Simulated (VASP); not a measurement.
Calculation: PBE GGA, VASP's PBE PAW potentials (set 64) (plane waves; VASP).

A VASP calculation is set up with these files.

File POSCAR:
```
Cl2
9.6128460
  0.1581217467  -0.5000000000   0.0000000000
  0.1581217467   0.5000000000   0.0000000000
  0.0000000000   0.0000000000   0.4176655904
Cl
4
Cart
  0.1670388645   0.1052280000   0.2463679841
  0.1468222085  -0.0999135000   0.1671109264
  0.1647865783  -0.3983420000   0.3799002677
  0.1538394935   0.3930280000   0.0419520026
```

KPOINTS:
```
Automatic mesh
0
gamma
5 5 4
```

**INCAR**
```
# general
SYSTEM  =Cl2
PREC    =Accurate
ENCUT   =300   # plane-wave cut-off (eV)
LREAL   =.False.   # projection in real space or not
LASPH   =.True.

# electronic loop
EDIFF   =1E-8
NELM    =100
ALGO    =Normal

# smearing
ISMEAR  =-1   # Fermi-Dirac
SIGMA   =0.1

# functional
GGA     =PE

# ions
IBRION  =8
NSW     =1   # most ionic steps
ISIF    =2

# output
LWAVE   =.False.
LCHARG  =.False.

# other
LEPSILON=.True.
```

POTCAR, in this order: Cl (PBE.64 set). Program: vasp_std.

The resulting files:

### OUTCAR
```
 ion  position               nearest neighbor table
   1  0.423  0.633  0.590-   3 1.97   3 2.01   2 2.12
   2  0.564  0.364  0.400-   4 1.89   4 1.99   1 2.12
   3  0.919  0.123  0.910-   1 1.97   1 2.01   4 2.15
   4  0.093  0.879  0.100-   2 1.89   2 1.99   3 2.15
  LATTYP: Found a base centered orthorhombic cell.
 ALAT       =     3.0400000000
 B/A-ratio  =     3.1621203947
 C/A-ratio  =     1.3207088816
 Subroutine PRICEL returns:
 Original cell was already a primitive cell.
 Subroutine GETGRP returns: Found  1 space group operations
The static configuration has the point symmetry C_1 .
The dynamic configuration has the point symmetry C_1 .
 Subroutine INISYM returns: Found  1 space group operations
 Subroutine IBZKPT returns following result:
 Found     51 irreducible k-points:

 Following reciprocal coordinates:
            Coordinates               Weight
  0.000000  0.000000  0.000000      1.000000
  0.200000 -0.000000  0.000000      2.000000
 -0.000000  0.200000  0.000000      2.000000
  0.400000 -0.000000  0.000000      2.000000
 -0.000000  0.400000  0.000000      2.000000
  0.200000  0.200000  0.000000      2.000000
  0.400000  0.200000  0.000000      2.000000
  0.200000  0.400000  0.000000      2.000000
 -0.400000  0.200000  0.000000      2.000000
  0.200000 -0.400000  0.000000      2.000000
 -0.200000  0.200000  0.000000      2.000000
  0.400000  0.400000  0.000000      2.000000
 -0.400000  0.400000  0.000000      2.000000
  0.000000  0.000000  0.250000      2.000000
  0.200000 -0.000000  0.250000      2.000000
 -0.200000  0.000000  0.250000      2.000000
 -0.000000  0.200000 -0.250000      2.000000
  0.000000 -0.200000 -0.250000      2.000000
  0.400000 -0.000000  0.250000      2.000000
 -0.400000  0.000000  0.250000      2.000000
 -0.000000  0.400000 -0.250000      2.000000
  0.000000 -0.400000 -0.250000      2.000000
  0.200000  0.200000  0.250000      2.000000
 -0.200000 -0.200000  0.250000      2.000000
  0.400000  0.200000  0.250000      2.000000
 -0.400000 -0.200000  0.250000      2.000000
  0.200000  0.400000 -0.250000      2.000000
 -0.200000 -0.400000 -0.250000      2.000000
 -0.400000  0.200000  0.250000      2.000000
  0.400000 -0.200000  0.250000      2.000000
  0.200000 -0.400000 -0.250000      2.000000
 -0.200000  0.400000 -0.250000      2.000000
 -0.200000  0.200000  0.250000      2.000000
  0.200000 -0.200000  0.250000      2.000000
  0.400000  0.400000  0.250000      2.000000
 -0.400000 -0.400000  0.250000      2.000000
 -0.400000  0.400000  0.250000      2.000000
  0.400000 -0.400000  0.250000      2.000000
  0.000000  0.000000  0.500000      1.000000
  0.200000 -0.000000  0.500000      2.000000
 Subroutine IBZKPT_HF returns following result:
   k-points           NKPTS =     51   k-points in BZ     NKDIM =     51   number of bands    NBANDS=     18
   number of dos      NEDOS =    301   number of ions     NIONS =      4
   total plane-waves  NPLWV =  18816
   dimension x,y,z NGX =    28 NGY =   28 NGZ =   24
   dimension x,y,z NGXF=    56 NGYF=   56 NGZF=   48
   ions per type =               4
   PREC   = accura    normal or accurate (medium, high low for compatibility)
   ISTART =      0    job   : 0-new  1-cont  2-samecut
   ICHARG =      2    charge: 1-file 2-atom 10-const
   ISPIN  =      1    spin polarized calculation?
   LNONCOLLINEAR =      F non collinear calculations
   LSORBIT =      F    spin-orbit coupling
   INIWAV =      1    electr: 0-lowe 1-rand  2-diag
   ENCUT  =  300.0 eV  22.05 Ry    4.70 a.u.   7.12  7.12  5.67*2*pi/ulx,y,z
...
```

**OSZICAR**
```
...
RMM:  10    -0.183682862235E+00   -0.15844E-05    0.60174E-07  3161   0.264E-04    0.203E-04
RMM:  11    -0.183683514264E+00   -0.65203E-06    0.42080E-07  3316   0.142E-04    0.383E-05
RMM:  12    -0.183683635386E+00   -0.12112E-06    0.11225E-07  3346   0.843E-05    0.141E-05
RMM:  13    -0.183683632560E+00    0.28259E-08    0.87149E-08  3507   0.657E-05    0.315E-06
 Linear response progress:
  Degree of freedom:   8/ 12
       N       E                     dE             d eps       ncg     rms          rms(c)
RMM:   1    -0.219711967619E+00   -0.21971E+00   -0.69503E-02  4099   0.298E+00
RMM:   2    -0.212127895068E+00    0.75841E-02   -0.89449E-03  2916   0.550E-01    0.757E-01
RMM:   3    -0.212552196758E+00   -0.42430E-03   -0.11715E-03  3033   0.171E-01    0.514E-01
RMM:   4    -0.213163593991E+00   -0.61140E-03   -0.20828E-04  3070   0.792E-02    0.140E-01
RMM:   5    -0.213300706839E+00   -0.13711E-03   -0.13012E-04  3054   0.531E-02    0.792E-02
RMM:   6    -0.213270331080E+00    0.30376E-04   -0.26366E-05  3037   0.260E-02    0.108E-02
RMM:   7    -0.213238281315E+00    0.32050E-04   -0.21458E-06  3114   0.875E-03    0.532E-03
RMM:   8    -0.213245325390E+00   -0.70441E-05   -0.14783E-07  3105   0.238E-03    0.154E-03
RMM:   9    -0.213247773346E+00   -0.24480E-05    0.10142E-07  3144   0.947E-04    0.328E-04
RMM:  10    -0.213248805111E+00   -0.10318E-05   -0.11061E-07  3260   0.310E-04    0.142E-04
RMM:  11    -0.213249431689E+00   -0.62658E-06    0.90911E-08  3213   0.192E-04    0.473E-05
RMM:  12    -0.213249560609E+00   -0.12892E-06    0.17259E-07  3403   0.116E-04    0.145E-05
RMM:  13    -0.213249590144E+00   -0.29536E-07    0.36182E-08  3429   0.942E-05    0.685E-06
RMM:  14    -0.213249594966E+00   -0.48223E-08   -0.26301E-08  3428   0.866E-05    0.945E-07
 Linear response progress:
  Degree of freedom:   9/ 12
       N       E                     dE             d eps       ncg     rms          rms(c)
RMM:   1    -0.209418745329E+00   -0.20942E+00   -0.64235E-02  4307   0.301E+00
RMM:   2    -0.199506508364E+00    0.99122E-02   -0.98123E-03  2912   0.606E-01    0.114E+00
RMM:   3    -0.200747562762E+00   -0.12411E-02   -0.32645E-03  2977   0.272E-01    0.110E+00
RMM:   4    -0.200145421132E+00    0.60214E-03   -0.11240E-03  2949   0.160E-01    0.528E-01
RMM:   5    -0.200711421646E+00   -0.56600E-03   -0.10946E-04  3055   0.600E-02    0.606E-02
RMM:   6    -0.200619512409E+00    0.91909E-04   -0.10701E-05  3090   0.166E-02    0.138E-02
RMM:   7    -0.200571472435E+00    0.48040E-04   -0.24991E-06  3113   0.727E-03    0.279E-03
RMM:   8    -0.200578146967E+00   -0.66745E-05   -0.22719E-07  3147   0.201E-03    0.134E-03
RMM:   9    -0.200576636939E+00    0.15100E-05   -0.12648E-07  3150   0.910E-04    0.433E-04
RMM:  10    -0.200577550919E+00   -0.91398E-06    0.31432E-07  3256   0.288E-04    0.132E-04
RMM:  11    -0.200578160802E+00   -0.60988E-06    0.24264E-07  3295   0.143E-04    0.606E-05
RMM:  12    -0.200578202342E+00   -0.41540E-07    0.18703E-07  3339   0.102E-04    0.124E-05
RMM:  13    -0.200578229099E+00   -0.26757E-07   -0.12462E-07  3525   0.779E-05    0.966E-06
RMM:  14    -0.200578235358E+00   -0.62587E-08   -0.76931E-08  3245   0.727E-05    0.169E-06
 Linear response progress:
  Degree of freedom:  10/ 12
       N       E                     dE             d eps       ncg     rms          rms(c)
RMM:   1    -0.185428585257E+00   -0.18543E+00    0.26487E-02  4470   0.318E+00
RMM:   2    -0.181322343130E+00    0.41062E-02   -0.10450E-02  2905   0.645E-01    0.794E-01
RMM:   3    -0.182801199936E+00   -0.14789E-02   -0.30696E-03  3019   0.264E-01    0.507E-01
RMM:   4    -0.182459742159E+00    0.34146E-03   -0.14011E-03  2996   0.178E-01    0.362E-01
RMM:   5    -0.183459607612E+00   -0.99987E-03   -0.21107E-04  3039   0.882E-02    0.517E-02
RMM:   6    -0.183374310045E+00    0.85298E-04   -0.22446E-05  3113   0.235E-02    0.149E-02
RMM:   7    -0.183310295337E+00    0.64015E-04   -0.20423E-06  3088   0.813E-03    0.257E-03
RMM:   8    -0.183317335622E+00   -0.70403E-05   -0.69747E-07  3174   0.240E-03    0.798E-04
RMM:   9    -0.183317762388E+00   -0.42677E-06   -0.39330E-06  3249   0.577E-04    0.391E-04
RMM:  10    -0.183319203597E+00   -0.14412E-05   -0.39097E-07  3203   0.263E-04    0.974E-05
RMM:  11    -0.183320015344E+00   -0.81175E-06    0.16314E-07  3315   0.154E-04    0.408E-05
RMM:  12    -0.183320102072E+00   -0.86728E-07    0.12692E-07  3367   0.107E-04    0.100E-05
RMM:  13    -0.183320123675E+00   -0.21603E-07   -0.36070E-08  3515   0.873E-05    0.237E-06
RMM:  14    -0.183320132521E+00   -0.88461E-08   -0.55548E-08  3329   0.826E-05    0.113E-06
 Linear response progress:
  Degree of freedom:  11/ 12
       N       E                     dE             d eps       ncg     rms          rms(c)
RMM:   1    -0.219884342540E+00   -0.21988E+00   -0.68698E-02  4127   0.300E+00
RMM:   2    -0.211530831469E+00    0.83535E-02   -0.89216E-03  2910   0.559E-01    0.806E-01
RMM:   3    -0.211771121573E+00   -0.24029E-03   -0.11201E-03  3047   0.169E-01    0.535E-01
RMM:   4    -0.212297574363E+00   -0.52645E-03   -0.16321E-04  3075   0.741E-02    0.111E-01
RMM:   5    -0.212408062237E+00   -0.11049E-03   -0.61077E-05  3058   0.378E-02    0.552E-02
RMM:   6    -0.212396749283E+00    0.11313E-04   -0.11888E-05  3049   0.175E-02    0.923E-03
RMM:   7    -0.212384162228E+00    0.12587E-04   -0.20660E-06  3135   0.734E-03    0.381E-03
RMM:   8    -0.212387403673E+00   -0.32414E-05   -0.25892E-07  3119   0.195E-03    0.181E-03
RMM:   9    -0.212391304708E+00   -0.39010E-05   -0.51699E-08  3137   0.890E-04    0.325E-04
RMM:  10    -0.212392092186E+00   -0.78748E-06    0.24707E-07  3259   0.296E-04    0.145E-04
RMM:  11    -0.212392662205E+00   -0.57002E-06    0.38147E-08  3240   0.190E-04    0.289E-05
RMM:  12    -0.212392676739E+00   -0.14534E-07   -0.67556E-08  3421   0.110E-04    0.923E-06
RMM:  13    -0.212392712783E+00   -0.36044E-07   -0.33538E-08  3417   0.945E-05    0.496E-06
RMM:  14    -0.212392720192E+00   -0.74095E-08   -0.86012E-09  3400   0.882E-05    0.120E-06
 Linear response progress:
  Degree of freedom:  12/ 12
       N       E                     dE             d eps       ncg     rms          rms(c)
RMM:   1    -0.212958829069E+00   -0.21296E+00   -0.74628E-02  4383   0.307E+00
RMM:   2    -0.202796184065E+00    0.10163E-01   -0.10696E-02  2938   0.637E-01    0.107E+00
RMM:   3    -0.204373214815E+00   -0.15770E-02   -0.41630E-03  2990   0.312E-01    0.109E+00
RMM:   4    -0.203558106283E+00    0.81511E-03   -0.11770E-03  2980   0.164E-01    0.527E-01
RMM:   5    -0.204371868206E+00   -0.81376E-03   -0.18820E-04  3051   0.753E-02    0.764E-02
RMM:   6    -0.204287270160E+00    0.84598E-04   -0.16476E-05  3078   0.219E-02    0.153E-02
RMM:   7    -0.204231455111E+00    0.55815E-04   -0.25699E-06  3118   0.881E-03    0.299E-03
RMM:   8    -0.204236233221E+00   -0.47781E-05   -0.19198E-07  3163   0.228E-03    0.163E-03
RMM:   9    -0.204236039254E+00    0.19397E-06   -0.13246E-07  3140   0.101E-03    0.592E-04
RMM:  10    -0.204236651672E+00   -0.61242E-06    0.15959E-07  3241   0.334E-04    0.152E-04
RMM:  11    -0.204237408323E+00   -0.75665E-06    0.24672E-09  3252   0.172E-04    0.624E-05
RMM:  12    -0.204237367000E+00    0.41323E-07    0.88990E-08  3372   0.109E-04    0.171E-05
RMM:  13    -0.204237404234E+00   -0.37234E-07   -0.11651E-07  3462   0.844E-05    0.134E-05
RMM:  14    -0.204237401446E+00    0.27877E-08   -0.36151E-08  3441   0.764E-05    0.334E-06
 Linear response finished
```

OUTCAR:
```
------------------------ aborting loop because EDIFF is reached ----------------------------------------

 HEAD OF MICROSCOPIC STATIC DIELECTRIC TENSOR (INDEPENDENT PARTICLE, excluding Hartree and local field effects)
 ------------------------------------------------------
         376.792249    10.382860    11.706853
           8.506347    45.265599   -26.787280
          11.412531    -9.959717   284.563058
 ------------------------------------------------------

 MACROSCOPIC STATIC DIELECTRIC TENSOR (including local field effects in DFT)
 ------------------------------------------------------
         371.195137    11.021608     8.687871
           9.325837    39.274055   -25.798385
           8.554428    -9.321964   279.100347
 ------------------------------------------------------

 PIEZOELECTRIC TENSOR (including local field effects)  for field in x, y, z        (e  Angst)
          XX          YY          ZZ          XY          YZ          ZX
  --------------------------------------------------------------------------------
  x     1.20069    -0.03918     0.93151     0.30079     0.69840    -0.48063
  y    -1.57980     1.11739     0.20659     0.48509    -0.20609     0.21722
  z    -2.65691     5.13323    -0.77034     1.33182     3.45628    -4.08942

 PIEZOELECTRIC TENSOR (including local field effects)  for field in x, y, z        (C/m^2)
          XX          YY          ZZ          XY          YZ          ZX
  --------------------------------------------------------------------------------
  x     0.32792    -0.01070     0.25440     0.08215     0.19074    -0.13126
  y    -0.43146     0.30517     0.05642     0.13248    -0.05628     0.05933
  z    -0.72562     1.40193    -0.21039     0.36373     0.94394    -1.11685

 BORN EFFECTIVE CHARGES (including local field effects) (in |e|, cummulative output)
 ---------------------------------------------------------------------------------
 ion    1
    1     2.95507     0.78850     1.87923
    2     0.19074    -0.22333    -0.30197
    3     3.62100    -0.76493     2.96466
 ion    2
    1     0.49021     1.46515     1.65941
    2     0.36518     0.28664    -0.67257
    3     0.64741     2.85129    -0.34095
 ion    3
    1    -2.98946    -0.60550    -1.89516
    2    -0.06934    -0.40665     0.71510
    3    -2.68662     2.54068    -1.75050
 ion    4
    1    -0.45582    -1.64815    -1.64348
    2    -0.48659     0.34333     0.25945
    3    -1.58179    -4.62704    -0.87321

   1 f  =    9.923072 THz    62.348502 2PiTHz  330.998064 cm-1    41.038511 meV
             X         Y         Z           dx          dy          dz
      1.605719  1.011541  2.368297     0.050430   -0.339173    0.059959
      1.411379 -0.960453  1.606412    -0.175863    0.313917   -0.178191
      1.584068 -3.829200  3.651923    -0.053248   -0.550113    0.203453
      1.478835  3.778118  0.403278     0.178334    0.575902   -0.085327

   2 f  =    7.054291 THz    44.323415 2PiTHz  235.305806 cm-1    29.174189 meV
             X         Y         Z           dx          dy          dz
      1.605719  1.011541  2.368297    -0.145407   -0.435982   -0.326025
      1.411379 -0.960453  1.606412     0.080364    0.393935    0.353164
      1.584068 -3.829200  3.651923     0.006960    0.064725   -0.454387
      1.478835  3.778118  0.403278     0.058078   -0.022873    0.426045

   3 f  =    4.817789 THz    30.271062 2PiTHz  160.704146 cm-1    19.924766 meV
             X         Y         Z           dx          dy          dz
      1.605719  1.011541  2.368297     0.059783   -0.013184   -0.739595
      1.411379 -0.960453  1.606412     0.036220    0.040447    0.153848
      1.584068 -3.829200  3.651923    -0.034706    0.045019    0.638279
      1.478835  3.778118  0.403278    -0.062994   -0.073230   -0.051691

   4 f/i=    0.000621 THz     0.003903 2PiTHz    0.020719 cm-1     0.002569 meV
             X         Y         Z           dx          dy          dz
      1.605719  1.011541  2.368297    -0.378064    0.247477   -0.213864
      1.411379 -0.960453  1.606412    -0.378463    0.246921   -0.213866
      1.584068 -3.829200  3.651923    -0.378099    0.247353   -0.214233
      1.478835  3.778118  0.403278    -0.378339    0.247216   -0.214120

   5 f/i=    0.003093 THz     0.019435 2PiTHz    0.103178 cm-1     0.012792 meV
             X         Y         Z           dx          dy          dz
      1.605719  1.011541  2.368297    -0.178520   -0.430191   -0.181000
      1.411379 -0.960453  1.606412    -0.178774   -0.430395   -0.181731
      1.584068 -3.829200  3.651923    -0.178572   -0.430429   -0.181700
      1.478835  3.778118  0.403278    -0.178433   -0.430225   -0.181592

   6 f/i=    0.004927 THz     0.030954 2PiTHz    0.164331 cm-1     0.020374 meV
             X         Y         Z           dx          dy          dz
      1.605719  1.011541  2.368297    -0.274068   -0.061024    0.414323
      1.411379 -0.960453  1.606412    -0.274035   -0.060616    0.413858
      1.584068 -3.829200  3.651923    -0.273858   -0.060893    0.413058
      1.478835  3.778118  0.403278    -0.273808   -0.060940    0.414059

   7 f/i=    5.957033 THz    37.429143 2PiTHz  198.705237 cm-1    24.636298 meV
             X         Y         Z           dx          dy          dz
      1.605719  1.011541  2.368297    -0.476228   -0.019475    0.062464
      1.411379 -0.960453  1.606412     0.429942    0.034774   -0.203009
      1.584068 -3.829200  3.651923    -0.477707    0.087237    0.146233
      1.478835  3.778118  0.403278     0.523423   -0.102215   -0.005963

   8 f/i=    8.810135 THz    55.355709 2PiTHz  293.874462 cm-1    36.435773 meV
             X         Y         Z           dx          dy          dz
      1.605719  1.011541  2.368297     0.124996    0.204152   -0.231395
      1.411379 -0.960453  1.606412    -0.272315   -0.554549    0.260155
      1.584068 -3.829200  3.651923    -0.259270   -0.015848   -0.204296
      1.478835  3.778118  0.403278     0.406949    0.366106    0.175909

   9 f/i=    9.078899 THz    57.044403 2PiTHz  302.839463 cm-1    37.547291 meV
             X         Y         Z           dx          dy          dz
      1.605719  1.011541  2.368297     0.053988    0.561583   -0.053930
      1.411379 -0.960453  1.606412    -0.052791    0.352425    0.239904
      1.584068 -3.829200  3.651923    -0.131562   -0.561489   -0.132547
...
```
(Selected blocks of OUTCAR.)

### OUTCAR
```
 val. band max:        8.8775510838   @ k =   0.4000  -0.0000   0.0000

 cond. band min:       8.8956728968   @ k =   0.2000  -0.4000   0.5000


 Fermi energy:         8.8918620533

 k-point     1 :       0.0000    0.0000    0.0000
  band No.  band energies     occupation
      1     -14.5744      2.00000
      2     -12.1981      2.00000
      3      -7.3161      2.00000
      4      -3.5089      2.00000
      5      -2.3271      2.00000
      6      -0.7970      2.00000
      7       0.5167      2.00000
      8       0.6239      2.00000
      9       2.0582      2.00000
     10       3.6911      2.00000
     11       5.2453      2.00000
     12       5.7957      2.00000
     13       6.6170      2.00000
     14       8.4244      1.98151
     15      10.0841      0.00001
     16      10.5168      0.00000
     17      16.0401      0.00000
     18      16.2598      0.00000

 k-point     2 :       0.2000   -0.0000    0.0000
  band No.  band energies     occupation
      1     -14.0386      2.00000
      2     -11.6955      2.00000
      3      -8.0067      2.00000
      4      -4.9606      2.00000
      5      -1.9127      2.00000
      6      -1.6515      2.00000
      7       0.1403      2.00000
      8       0.7617      2.00000
      9       2.0361      2.00000
     10       3.4762      2.00000
     11       5.5216      2.00000
     12       7.2980      2.00000
     13       8.1414      1.99890
     14       8.4453      1.97726
     15       9.0799      0.26464
     16       9.5295      0.00340
     17      13.3431      0.00000
     18      14.9748      0.00000

 k-point     3 :      -0.0000    0.2000    0.0000
  band No.  band energies     occupation
      1     -14.0364      2.00000
      2     -11.6998      2.00000
      3      -7.9910      2.00000
      4      -5.0105      2.00000
      5      -1.9445      2.00000
      6      -1.6063      2.00000
      7       0.1827      2.00000
      8       0.7824      2.00000
      9       2.0151      2.00000
...
```

The cell is metallic here: levels around the Fermi energy are partly filled, and the band edges on the mesh lie closer together than the smearing width. The static dielectric tensor, Born charges and piezoelectric tensor are therefore artefacts of treating it as an insulator, not properties of a material. Tensors are in the Cartesian frame of the cell as typed.

The structure was generated: chlorine was put into a hypothetical ordered structure, strongly compressed (about 83 GPa), where each atom has three close neighbours. Ordinary solid chlorine is made of Cl2 molecules and is an insulator, so the metallic state found here says nothing about chlorine at ordinary pressure. The cell was not relaxed at this level, atoms are displaced from their ideal sites. Forces reach 8.5 eV/Å, so the modes are curvatures away from equilibrium, not the phonons of a stable or relaxed crystal. The k-mesh is coarse (spacing up to 0.43 per Å, 2π included), so the numbers may not be converged in it. The run is one of a series of settings (EDIFF = 1E-8, IBRION = 8, LEPSILON = .TRUE., NSW = 1 against the base run), some of them coarse on purpose.
